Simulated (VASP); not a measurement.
Level of theory: PBE GGA, VASP's PBE PAW potentials (set 64) (plane waves; VASP 6.6.1).

The input files of a VASP run:

**KPOINTS**
```
Automatic mesh
0
Gamma
10 10 10
0 0 0
```

**POSCAR**
```
Eu
1.0
 -2.3038480000   2.3327270000   2.2377590000
  2.3038480000  -2.3327270000   2.2377590000
  2.3038480000   2.3327270000  -2.2377590000
Eu
1
direct
  0.0000000000   0.0000000000   0.0000000000
```

**INCAR**
```
NELECT  =  8.1
LASPH  =  .TRUE.
LCHARG  =  .FALSE.
SYSTEM  =  Eu
ISMEAR  =  0   # Gaussian
ALGO  =  Normal   # blocked Davidson
ENCUT  =  400   # plane-wave cut-off (eV)
LMAXMIX  =  6   # l cut-off of mixed one-centre charges
LREAL  =  .FALSE.
GGA  =  PE   # PBE
PREC  =  Accurate
NELM  =  100   # most electronic steps
SIGMA  =  0.05
ISIF  =  2
LWAVE  =  .FALSE.
EDIFF  =  1E-6
```

POTCAR, in this order: Eu_2 (PBE.64 set). Program: vasp_std.

The resulting files:

**OUTCAR**
```
 ion  position               nearest neighbor table
   1  0.000  0.000  0.000-
  LATTYP: Found a body centered orthorhombic cell.
 ALAT       =     4.4755180000
 B/A-ratio  =     1.0295335646
 C/A-ratio  =     1.0424388864
 Subroutine PRICEL returns:
 Original cell was already a primitive cell.
 Subroutine GETGRP returns: Found  8 space group operations
The static configuration has the point symmetry D_2h.
The dynamic configuration has the point symmetry D_2h.
 Subroutine INISYM returns: Found  8 space group operations
 Subroutine IBZKPT returns following result:
 Found    171 irreducible k-points:

 Following reciprocal coordinates:
            Coordinates               Weight
  0.000000  0.000000  0.000000      1.000000
  0.100000 -0.000000  0.000000      4.000000
  0.200000 -0.000000  0.000000      4.000000
  0.300000  0.000000 -0.000000      4.000000
  0.400000  0.000000 -0.000000      4.000000
  0.500000  0.000000  0.000000      2.000000
 -0.000000  0.100000  0.000000      4.000000
  0.100000  0.100000  0.000000      8.000000
...
```

OSZICAR:
```
       N       E                     dE             d eps       ncg     rms          rms(c)
DAV:   1     0.696724173139E+01    0.69672E+01   -0.34980E+03  2960   0.674E+02
DAV:   2    -0.157776911348E+01   -0.85450E+01   -0.83651E+01  4384   0.969E+01
DAV:   3    -0.166990006177E+01   -0.92131E-01   -0.91354E-01  3320   0.701E+00
DAV:   4    -0.167150954308E+01   -0.16095E-02   -0.16093E-02  4856   0.143E+00
DAV:   5    -0.167151237358E+01   -0.28305E-05   -0.28301E-05  3320   0.331E-02    0.669E+00
DAV:   6    -0.168728541105E+01   -0.15773E-01   -0.38665E-03  4456   0.410E-01    0.399E+00
DAV:   7    -0.169549875012E+01   -0.82133E-02   -0.40183E-03  3952   0.669E-01    0.607E-02
DAV:   8    -0.169552765199E+01   -0.28902E-04   -0.55397E-05  4752   0.625E-02    0.388E-02
DAV:   9    -0.169555391719E+01   -0.26265E-04   -0.65495E-05  4216   0.688E-02    0.780E-03
DAV:  10    -0.169555306729E+01    0.84991E-06   -0.21268E-06  4368   0.128E-02
   1 F= -.16955531E+01 E0= -.16949635E+01  d E =-.117919E-02
```

### OUTCAR
```
------------------------ aborting loop because EDIFF is reached ----------------------------------------
  FORCE on cell =-STRESS in cart. coord.  units (eV):
  Direction    XX          YY          ZZ          XY          YZ          ZX
  --------------------------------------------------------------------------------------
  Total       -0.0244991     -0.0398903      0.0516170      0.0000000      0.0000000      0.0000000
  in kB       -0.8159613     -1.3285768      1.7191426      0.0000000      0.0000000      0.0000000
  external PRESSURE =      -0.1417985 kB  Pullay stress =       0.0000000 kB
  volume of cell :       48.11
      direct lattice vectors                 reciprocal lattice vectors
    -2.303848000  2.332727000  2.237759000     0.000000000  0.214341412  0.223437823
     2.303848000 -2.332727000  2.237759000     0.217028207  0.000000000  0.223437823
     2.303848000  2.332727000 -2.237759000     0.217028207  0.214341412  0.000000000
 POSITION                                       TOTAL-FORCE (eV/Angst)
 -----------------------------------------------------------------------------------
      0.00000      0.00000      0.00000         0.000000     -0.000000     -0.000000
 -----------------------------------------------------------------------------------
    total drift:                                0.000000      0.000000      0.000000
  FREE ENERGIE OF THE ION-ELECTRON SYSTEM (eV)
  ---------------------------------------------------
  free  energy   TOTEN  =        -1.6955530673 eV

  energy  without entropy=       -1.6943738815  energy(sigma->0) =       -1.69496347
```
(Selected blocks of OUTCAR.)

The 4f electrons are frozen in the core of the lanthanide potential, so 4f levels and their magnetism are missing. The cell is charged, with a uniform compensating background.

The system is Eu metal in a bcc structure strained to a body-centred orthorhombic cell. The cell was not relaxed at this level. The run is one of a series of settings (ISMEAR = 0, NELECT = 8.1, SIGMA = 0.05 against the base run), some of them coarse on purpose.
